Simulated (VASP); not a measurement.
# Li (P6/mmm) in VASP: notebook

One crystal, Li, is run at these levels: PBE; tasks: single point.

Everything below comes from runs of VASP 6.6.1. Logs are shortened: lines on timing, memory, paths and dates and some standing lists are left out, and cuts for length are marked.

## 1. The crystal as given

It takes space group P6/mmm (No. 191, hexagonal). Conventional cell: a = 4.484 Å, b = 4.484 Å, c = 2.620 Å, α = 90.00°, β = 90.00°, γ = 120.00°. Li (site symmetry 6/mmm) is surrounded by 14 Li at 2.62 to 2.90 Å. Around Li (site symmetry -6m2) lie 11 Li at 2.59 to 2.90 Å.

This isn't the form of Li at room conditions, which is bcc.

## 2. Single point, PBE

The input, INCAR:

```
SYSTEM = Li
PREC = Accurate
ENCUT = 520
EDIFF = 1E-6
ISMEAR = -1
SIGMA = 0.08
LREAL = .False.
LASPH = .True.
NELM = 60
ALGO = Normal
ISIF = 2
LWAVE = .False.
LCHARG = .False.
GGA = PE
NBANDS = 12
```

The input, KPOINTS:

```
Automatic mesh
0
Gamma
  8 8 11
  0 0 0
```

The input, POSCAR:

```
Li
1.0
    4.4838788461      0.0000000000      0.0000000000
   -2.2419394230      3.8831529882      0.0000000000
    0.0000000000      0.0000000000      2.6204446177
Li
3
Direct
    0.0000000000      0.0000000000      0.0000000000
    0.3333333333      0.6666666667      0.5000000000
    0.6666666667      0.3333333333      0.5000000000
```

Potentials or basis: VASP PAW PBE potentials, release 64 (Li_sv).

On the command line:

```
cat potpaw_PBE.64/Li_sv/POTCAR > POTCAR
mpirun -np 1 vasp_std > vasp.out
```

OUTCAR:

```text
SYSTEM = Li
   PREC = Accurate
   ENCUT = 520
   EDIFF = 1E-6
   ISMEAR = -1
   LREAL = .False.
   LASPH = .True.
   NELM = 60
   ISIF = 2
   GGA = PE

 ion  position               nearest neighbor table
   1  0.000  0.000  0.000-
   2  0.333  0.667  0.500-   3 2.59   3 2.59   3 2.59
   3  0.667  0.333  0.500-   2 2.59   2 2.59   2 2.59

  LATTYP: Found a hexagonal cell.
 ALAT       =     4.4838788461
 C/A-ratio  =     0.5844146793

  Lattice vectors:

 A1 = (   4.4838788461,   0.0000000000,   0.0000000000)
 A2 = (  -2.2419394230,   3.8831529882,   0.0000000000)
 A3 = (   0.0000000000,   0.0000000000,   2.6204446177)

Analysis of symmetry for initial positions (statically):
=====================================================================
 Subroutine PRICEL returns:
 Original cell was already a primitive cell.

 Routine SETGRP: Setting up the symmetry group for a
 hexagonal supercell.

 Subroutine GETGRP returns: Found 24 space group operations
 (whereof 24 operations were pure point group operations)
 out of a pool of 24 trial point group operations.

The static configuration has the point symmetry D_6h.

Analysis of symmetry for dynamics (positions and initial velocities):
=====================================================================
 Subroutine PRICEL returns:
 Original cell was already a primitive cell.

 Routine SETGRP: Setting up the symmetry group for a
 hexagonal supercell.

 Subroutine GETGRP returns: Found 24 space group operations
 (whereof 24 operations were pure point group operations)
 out of a pool of 24 trial point group operations.

The dynamic configuration has the point symmetry D_6h.

 Subroutine INISYM returns: Found 24 space group operations
 (whereof 24 operations are pure point group operations),
 and found     1 'primitive' translations

----------------------------------------------------------------------------------------

                                     Primitive cell

  volume of cell :      45.6261

  direct lattice vectors                    reciprocal lattice vectors
     4.483878846  0.000000000  0.000000000     0.223021191  0.128761345  0.000000000
    -2.241939423  3.883152988  0.000000000     0.000000000  0.257522689  0.000000000
     0.000000000  0.000000000  2.620444618     0.000000000  0.000000000  0.381614629

  length of vectors
     4.483878846  4.483878846  2.620444618     0.257522689  0.257522689  0.381614629

  position of ions in fractional coordinates (direct lattice)
     0.000000000  0.000000000  0.000000000
     0.333333333  0.666666667  0.500000000
     0.666666667  0.333333333  0.500000000

  ion indices of the primitive-cell ions
   primitive index   ion index
                 1           1
                 2           2
                 3           3

----------------------------------------------------------------------------------------

 KPOINTS: Automatic mesh

Automatic generation of k-mesh.
 Grid dimensions read from file:
 generate k-points for:    8    8   11

 Generating k-lattice:

  Cartesian coordinates                     Fractional coordinates (reciprocal lattice)
     0.027877649  0.016095168  0.000000000     0.125000000  0.000000000  0.000000000
     0.000000000  0.032190336  0.000000000     0.000000000  0.125000000  0.000000000
     0.000000000  0.000000000  0.034692239     0.000000000  0.000000000  0.090909091

  Length of vectors
     0.032190336  0.032190336  0.034692239

  Shift w.r.t. Gamma in fractional coordinates (k-lattice)
     0.000000000  0.000000000  0.000000000

 Subroutine IBZKPT returns following result:
 ===========================================

 Found     60 irreducible k-points:

 Following reciprocal coordinates:
            Coordinates               Weight
  0.000000  0.000000  0.000000      1.000000
  0.125000 -0.000000  0.000000      6.000000
  0.250000 -0.000000  0.000000      6.000000
  0.375000 -0.000000  0.000000      6.000000
  0.500000 -0.000000  0.000000      3.000000
  0.125000  0.125000  0.000000      6.000000
[... 16 lines left out ...]
  0.250000 -0.000000  0.181818     12.000000
  0.375000 -0.000000  0.181818     12.000000
 [... further k-points ...]
   k-points           NKPTS =     60   k-points in BZ     NKDIM =     60   number of bands    NBANDS=     12
   number of dos      NEDOS =    301   number of ions     NIONS =      3
   total plane-waves  NPLWV =  25920
   dimension x,y,z NGX =    36 NGY =   36 NGZ =   20
   dimension x,y,z NGXF=    72 NGYF=   72 NGZF=   40
   ions per type =               3
   NGX,Y,Z   is equivalent  to a cutoff of  13.35, 13.35, 12.69 a.u.
   NGXF,Y,Z  is equivalent  to a cutoff of  26.69, 26.69, 25.38 a.u.
 SYSTEM =  Li
   PREC   = accura    normal or accurate (medium, high low for compatibility)
   ISTART =      0    job   : 0-new  1-cont  2-samecut
   ICHARG =      2    charge: 1-file 2-atom 10-const
   ISPIN  =      1    spin polarized calculation?
   LNONCOLLINEAR =      F non collinear calculations
   LSORBIT =      F    spin-orbit coupling
   LASPH  =      T    aspherical Exc in radial PAW
   ENCUT  =  520.0 eV  38.22 Ry    6.18 a.u.   8.34  8.34  4.87*2*pi/ulx,y,z
   NELM   =     60;   NELMIN=  2; NELMDL= -5     # of ELM steps
   EDIFF  = 0.1E-05   stopping-criterion for ELM
   LREAL  =      F    real-space projection
   EDIFFG = 0.1E-04   stopping-criterion for IOM
   NSW    =      0    number of steps for IOM
   IBRION =     -1    ionic relax: 0-MD 1-quasi-New 2-CG
   NFREE  =      0    steps in history (QN), initial steepest desc. (CG)
   ISIF   =      2    stress and relaxation
   ISYM   =      2    0-nonsym 1-usesym 2-fastsym
   POTIM  = 0.5000    time-step for ionic-motion
   TEBEG  =    0.0;   TEEND  =   0.0 temperature during run
   PSTRESS=    0.0 pullay stress
   NELECT =       9.0000    total number of electrons
   NUPDOWN=      -1.0000    fix difference up-down
   EMIN   =  10.00;   EMAX   =-10.00  energy-range for DOS
   EFERMI =   0.00;   METHOD = LEGACY
   ISMEAR =    -1;   SIGMA  =   0.08  broadening in eV -4-tet -1-fermi 0-gaus
   EFERMI_NEDOS =   21; number of points for ismear=-14 and -15
   IALGO  =     38    algorithm
   IMIX   =      4    mixing-type and parameters
     AMIX     =   0.40;   BMIX     =  1.00
     AMIX_MAG =   1.60;   BMIX_MAG =  1.00
  volume/ion in A,a.u.               =      15.21       102.63
  Fermi-wavevector in a.u.,A,eV,Ry     =   0.952982  1.800874 12.356458  0.908174
  Thomas-Fermi vector in A             =   2.081595
   LORBIT       =      0    0 simple, 1 ext, 2 COOP (PROOUT), +10 PAW based schemes
   GGA     = PE    functional components
   LHFCALC =     F    Hartree Fock is set to
   AEXX    =    0.0000 exact exchange contribution
   IVDW    =     0    specifies the selected vdW correction
   LEPSILON=     F    determine dielectric tensor
   LRPA    =     F    only Hartree local field effects (RPA)
 non-spin polarized calculation
  energy-cutoff  :      520.00
  volume of cell :       45.63
 maximum number of plane-waves:      1263
 NGX is ok and might be reduce to    36
   NGX = 17   NGY = 17   NGZ =  9

 number of electron       9.0000000 magnetization

 Free energy of the ion-electron system (eV)
  ---------------------------------------------------
  ext. energy  EPLUGINS =         0.00000000
  ---------------------------------------------------
  free energy    TOTEN  =        -5.44600069 eV

  energy without entropy =       -5.41856857  energy(sigma->0) =       -5.43228463

 E-fermi :   1.5513     XC(G=0):  -7.7831

 val. band max:        1.5483909174   @ k =   0.3750   0.2500   0.3636
 cond. band min:       1.6108287491   @ k =   0.2500   0.1250   0.0909
 fundamental gap:      0.0624378317
 Fermi energy:         1.5512627516

 k-point     1 :       0.0000    0.0000    0.0000
  band No.  band energies     occupation
      1     -44.6180      2.00000
      2     -44.5589      2.00000
      3     -44.4544      2.00000
      4      -2.3575      2.00000
      5       3.9467      0.00000
      6       3.9467      0.00000
      7       3.9996      0.00000
      8       3.9996      0.00000
      9       9.1862      0.00000
     10       9.5328      0.00000
     11      13.9378      0.00000
     12      19.0696      0.00000

 k-point     2 :       0.1250   -0.0000    0.0000
  band No.  band energies     occupation
      1     -44.6157      2.00000
      2     -44.5606      2.00000
      3     -44.4548      2.00000
      4      -2.2541      2.00000
      5       2.6703      0.00000
      6       2.8990      0.00000
      7       4.9985      0.00000
      8       5.3508      0.00000
      9       9.5791      0.00000
     10       9.8699      0.00000
     11      14.0822      0.00000
     12      18.1114      0.00000

 k-point     3 :       0.2500   -0.0000    0.0000
  band No.  band energies     occupation
      1     -44.6093      2.00000
      2     -44.5658      2.00000
      3     -44.4558      2.00000
      4      -1.9440      2.00000
      5       1.3843      1.77919
      6       2.1310      0.00142
      7       5.5062      0.00000
      8       7.0276      0.00000
      9      10.4394      0.00000
     10      11.1036      0.00000
     11      14.5130      0.00000
     12      16.2797      0.00000

 k-point     4 :       0.3750   -0.0000    0.0000
  band No.  band energies     occupation
      1     -44.6009      2.00000
      2     -44.5730      2.00000
      3     -44.4569      2.00000
      4      -1.4242      2.00000
      5       0.2476      2.00000
      6       1.6697      0.37077
      7       5.6631      0.00000
      8       8.9963      0.00000
      9      11.5510      0.00000
     10      12.9839      0.00000
     11      13.7168      0.00000
     12      14.5875      0.00000

 k-point     5 :       0.5000   -0.0000    0.0000
  band No.  band energies     occupation
      1     -44.5957      2.00000
      2     -44.5778      2.00000
      3     -44.4574      2.00000
      4      -0.7100      2.00000
      5      -0.6764      2.00000
      6       1.5159      1.21774
      7       5.6923      0.00000
      8      11.2013      0.00000
      9      11.2801      0.00000
     10      12.9446      0.00000
     11      12.9464      0.00000
     12      14.2518      0.00000
[... 228 lines left out ...]
      1     -44.6072      2.00000
      2     -44.5501      2.00000
      3     -44.4461      2.00000
      4      -1.8748      2.00000
      5       4.6414      0.00000
      6       4.6414      0.00000
      7       4.7129      0.00000
      8       4.7129      0.00000
      9       7.2675      0.00000
     10       9.0812      0.00000
     11      12.6231      0.00000
     12      17.5577      0.00000

 k-point    22 :       0.1250   -0.0000    0.1818
  band No.  band energies     occupation
      1     -44.6050      2.00000
      2     -44.5519      2.00000
      3     -44.4463      2.00000
      4      -1.7692      2.00000
      5       3.3237      0.00000
      6       3.6056      0.00000
      7       5.5341      0.00000
      8       6.0500      0.00000
      9       7.8046      0.00000
     10       9.4124      0.00000
     11      12.6743      0.00000
     12      16.5935      0.00000

 k-point    23 :       0.2500   -0.0000    0.1818
  band No.  band energies     occupation
      1     -44.5991      2.00000
      2     -44.5570      2.00000
      3     -44.4470      2.00000
      4      -1.4518      2.00000
      5       1.9778      0.00963
      6       2.8393      0.00000
      7       5.7348      0.00000
      8       7.7172      0.00000
      9       8.9525      0.00000
     10      10.4249      0.00000
     11      12.7904      0.00000
     12      15.3761      0.00000

 k-point    24 :       0.3750   -0.0000    0.1818
  band No.  band energies     occupation
      1     -44.5912      2.00000
      2     -44.5640      2.00000
      3     -44.4478      2.00000
      4      -0.9198      2.00000
      5       0.7997      1.99983
      6       2.3789      0.00006
      7       5.7428      0.00000
      8       9.6653      0.00000
      9      10.0608      0.00000
     10      11.7006      0.00000
     11      12.6950      0.00000
     12      14.1528      0.00000

 [... further k-points ...]

------------------------ aborting loop because EDIFF is reached ----------------------------------------

  FORCE on cell =-STRESS in cart. coord.  units (eV):
  Direction    XX          YY          ZZ          XY          YZ          ZX
  --------------------------------------------------------------------------------------
  -------------------------------------------------------------------------------------
  Total        1.7930347      1.7930347      1.7462274      0.0000000      0.0000000     -0.0000000
  in kB       62.9630720     62.9630720     61.3194169      0.0000000      0.0000000     -0.0000000
  external PRESSURE =      62.4151869 kB  Pullay stress =       0.0000000 kB

 VOLUME and BASIS-vectors are now :
 -----------------------------------------------------------------------------
  energy-cutoff  :      520.00
  volume of cell :       45.63
      direct lattice vectors                 reciprocal lattice vectors
     4.483878846  0.000000000  0.000000000     0.223021191  0.128761345  0.000000000
    -2.241939423  3.883152988  0.000000000     0.000000000  0.257522689  0.000000000
     0.000000000  0.000000000  2.620444618     0.000000000  0.000000000  0.381614629

 POSITION                                       TOTAL-FORCE (eV/Angst)
 -----------------------------------------------------------------------------------
      0.00000      0.00000      0.00000         0.000000      0.000000      0.000000
     -0.00000      2.58877      1.31022         0.000000      0.000000      0.000000
      2.24194      1.29438      1.31022        -0.000000      0.000000      0.000000
 -----------------------------------------------------------------------------------
    total drift:                                0.000000      0.000000     -0.000000

  FREE ENERGIE OF THE ION-ELECTRON SYSTEM (eV)
  ---------------------------------------------------
  free  energy   TOTEN  =        -5.4460006945 eV

  energy  without entropy=       -5.4185685718  energy(sigma->0) =       -5.43228463
```

It took 8.6 s on 1 thread of Intel Xeon 6975P-C (Granite Rapids), shared host; peak memory 0.16 GiB.

Results:

```
Free energy            : -5.4460 eV
Band gap on the k mesh : none (metal or under the smearing width)
```

Caveat: the cutoff is under 1.25 times the usual one of these potentials, so pressure, stress and relaxed cells hold a basis-set (Pulay) error.

[end of part 1 of 3]
